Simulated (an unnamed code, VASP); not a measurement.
# OsBr3 in two plane-wave programs, part 2 of 2

Aim: how closely do two programs agree when they are given the same cell, functional and k mesh? Of the first pair: The structure shown is the start of the unnamed-code relaxation below; VASP solves that cell, so the two are compared at the walk's first step.

VASP 6.6.1 and the unnamed code.

So far: Set-up; the unnamed code: relaxation, LDA; VASP: single point, LDA, start cell, pair 1.

## (4) Side by side

Known differences besides the potentials themselves: the two LDA forms differ slightly; the unnamed code cuts the interaction across the vacuum, VASP repeats the sheet with a dipole correction (LDIPOL); the data sets hold 74 valence electrons in the unnamed code (on its default PAW (the set named soft_2) files) and 58 in VASP; the cutoff is 420 eV in the unnamed code and 520 eV in VASP; VASP's log shows a relativistic correction to its local exchange, the unnamed code's none. Total energies have different zeros and are not compared.

Forces (eV/Å; atoms numbered as in POSCAR):

```tsv
atom	unnamed code x, y, z	VASP x, y, z
Os1	0.000, 0.000, 0.000	0.000, 0.000, 0.000
Os2	0.000, 0.000, 0.000	0.000, 0.000, 0.000
Br3	0.918, 0.000, -1.743	0.909, 0.000, -1.720
Br4	-0.459, 0.795, -1.743	-0.455, 0.788, -1.720
Br5	-0.459, -0.795, -1.743	-0.455, -0.788, -1.720
Br6	-0.918, 0.000, 1.743	-0.909, 0.000, 1.720
Br7	0.459, -0.795, 1.743	0.455, -0.788, 1.720
Br8	0.459, 0.795, 1.743	0.455, 0.788, 1.720
```

The forces differ by 12 meV/Å r.m.s., which is 1.2 % of the r.m.s. force of 0.973 eV/Å (both taken over all components). Where the cell holds vacuum, a pressure given here is an average over it and none of the material.

## (5) the unnamed code: relaxation, LDA

This run makes the geometry at which the two programs are then compared.

The structure compared here is the end of the unnamed-code relaxation.

This is the run of step 2 again, met here at its other cell.

## (6) VASP: single point, LDA, relaxed cell, pair 2

The same cell, functional (in two slightly different forms), mesh and smearing now go to VASP, with its own data sets.

Contents of INCAR:

```
SYSTEM = OsBr3
PREC = Accurate
ENCUT = 520
EDIFF = 1E-06
NELM = 120
ISMEAR = -1
SIGMA = 0.02
LREAL = .FALSE.
ALGO = Normal
GGA = CA
NBANDS = 37
LASPH = .TRUE.
LORBIT = 11
LWAVE = .FALSE.
LCHARG = .FALSE.
ISIF = 2
LDIPOL = .TRUE.
IDIPOL = 3
DIPOL = 0.5 0.5 0.319
LVHAR = .TRUE.
GGA_COMPAT = .FALSE.
NELMDL = -8
KPAR = 2
```

Contents of POSCAR:

```
OsBr3
1.0
    6.1535159921      0.0000000000      0.0000000000
   -3.0767579961      5.3291011718      0.0000000000
    0.0000000000      0.0000000000     29.8592000016
Os Br
2 6
Direct
    0.3333333333      0.6666666667      0.3186555567
    0.6666666667      0.3333333333      0.3186555567
    0.3422438051      0.0000000000      0.3658588838
    0.0000000000      0.3422438051      0.3658588838
    0.6577561949      0.6577561949      0.3658588838
    0.6577561949      0.0000000000      0.2714522297
    0.0000000000      0.6577561949      0.2714522297
    0.3422438051      0.3422438051      0.2714522297
```

Contents of KPOINTS:

```
Automatic mesh
0
Gamma
6 6 1
0 0 0
```

The projector-augmented-wave data sets are Os and Br (LDA family, release 64).

Command:

```
> mpirun -np 2 vasp_std
```

Numbers of over 12 decimals in the logs are rounded to 6 here.

Output:

```text
[... set-up lines as in an earlier step ...]
 entering main loop
       N       E                     dE             d eps       ncg     rms          rms(c)
DAV:   1     0.545457268510E+03    0.54546E+03   -0.17463E+04   518   0.110E+03
DAV:   2     0.800372108729E+02   -0.46542E+03   -0.44481E+03   860   0.207E+02
DAV:   3    -0.349588376621E+02   -0.11500E+03   -0.11448E+03   660   0.115E+02
DAV:   4    -0.391176472552E+02   -0.41588E+01   -0.40842E+01   644   0.293E+01
[...]
DAV:  26    -0.379347886807E+02   -0.37990E-05   -0.74887E-08   400   0.139E-03    0.173E-03
DAV:  27    -0.379347902446E+02   -0.15639E-05   -0.24474E-08   344   0.765E-04    0.144E-03
DAV:  28    -0.379347909859E+02   -0.74122E-06    0.97387E-09   354   0.448E-04
   1 F= -.37934791E+02 E0= -.37922124E+02  d E =-.253335E-01
```

Parts of OUTCAR (step 6):

```text
  Total        0.5106744      0.5106744      0.4702906     -0.0000000      0.0000000      0.0000000
  in kB        0.8356014      0.8356014      0.7695226     -0.0000000      0.0000000      0.0000000
  external PRESSURE =       0.8135752 kB  Pullay stress =       0.0000000 kB

 POSITION                                       TOTAL-FORCE (eV/Angst)
 -----------------------------------------------------------------------------------
     -0.00000      3.55273      9.51480         0.000000      0.000000     -0.000000
      3.07676      1.77637      9.51480        -0.000000      0.000000     -0.000000
      2.10600      0.00000     10.92425        -0.037385      0.000000      0.061937
     -1.05300      1.82385     10.92425         0.018693     -0.032377      0.061937
      2.02376      3.50525     10.92425         0.018693      0.032377      0.061937
      4.04751      0.00000      8.10535         0.037385      0.000000     -0.061937
     -2.02376      3.50525      8.10535        -0.018693      0.032377     -0.061937
      1.05300      1.82385      8.10535        -0.018693     -0.032377     -0.061937
 -----------------------------------------------------------------------------------
    total drift:                                0.000000      0.000000      0.000069

  FREE ENERGIE OF THE ION-ELECTRON SYSTEM (eV)
  ---------------------------------------------------
  free  energy   TOTEN  =       -37.9347909859 eV

  energy  without entropy=      -37.9094575211  energy(sigma->0) =      -37.92212425

[... 1 part as in an earlier step ...]

[... 2 further parts left out ...]
[key lines of the parts left out:]
E-fermi :  -3.5838
```

## (7) Differences

What differs besides the data sets and the points named for the pairs above, as far as they apply: the data sets hold 74 valence electrons in the unnamed code (on its default PAW (the set named soft_2) files) and 58 in VASP. Total energies have different zeros and are not compared.

Forces (eV/Å; atoms numbered as in POSCAR):

```tsv
atom	unnamed code x, y, z	VASP x, y, z
Os1	0.000, 0.000, 0.000	0.000, 0.000, 0.000
Os2	0.000, 0.000, 0.000	0.000, 0.000, 0.000
Br3	0.001, 0.000, -0.002	-0.037, 0.000, 0.062
Br4	-0.001, 0.001, -0.002	0.019, -0.032, 0.062
Br5	-0.001, -0.001, -0.002	0.019, 0.032, 0.062
Br6	-0.001, 0.000, 0.002	0.037, 0.000, -0.062
Br7	0.001, -0.001, 0.002	-0.019, 0.032, -0.062
Br8	0.001, 0.001, 0.002	-0.019, -0.032, -0.062
```

The forces differ by 37 meV/Å r.m.s., where the r.m.s. force is 0.001 eV/Å in the unnamed code and 0.036 eV/Å in VASP: the atoms lie near their places of rest in the unnamed code, so a percentage would say little (all taken over all components). Where the cell holds vacuum, a pressure given here is an average over it and none of the material.

## (8) What the set-up changes

Further runs change the set-up of one program: the unnamed code's method, potentials or start, or VASP's data sets, cutoff or form of LDA. The table gives that difference for each run.

```tsv
run	r.m.s. force difference (meV/Å)
as above	37
VASP with the data sets Os_sv_GW and Br and a cutoff of 420 eV	30
```

## (9) Outcome

| Quantity | Value |
| --- | --- |
| r.m.s. force difference (single point, LDA, start cell, pair 1) | 1.2 % of the r.m.s. force |
| r.m.s. force difference (single point, LDA, relaxed cell, pair 2) | 37 meV/Å |

**Reading.** The r.m.s. force difference is 37 meV/Å (single point, LDA, relaxed cell, pair 2), beyond the 12 meV/Å picked in this series as the mark of a large difference. The data sets hold unlike numbers of valence electrons (74 in the unnamed code and 58 in VASP), so part of the differences may come from the potentials. For single point, LDA, relaxed cell, pair 2, no further run moves any of the tabulated differences by more than a quarter of its size. Such differences can come from data sets, numerical settings and the points named under the comparisons, not from the functional's error against experiment.

[Lines on the potential files, build, host, timing and source positions are cut from VASP's logs without a mark.]

[Logs are printed without paths, hosts, clocks, repeated set-up lines and the standing remarks that a program may print on its own settings, such as how far it seeks lower states.]

[Hosts, paths, dates, database ids (printed as entryN), source tags and the programs' standing remarks are cut or masked in the printed files.]

[VASP runs that did not converge can be left out without a line of their own.]
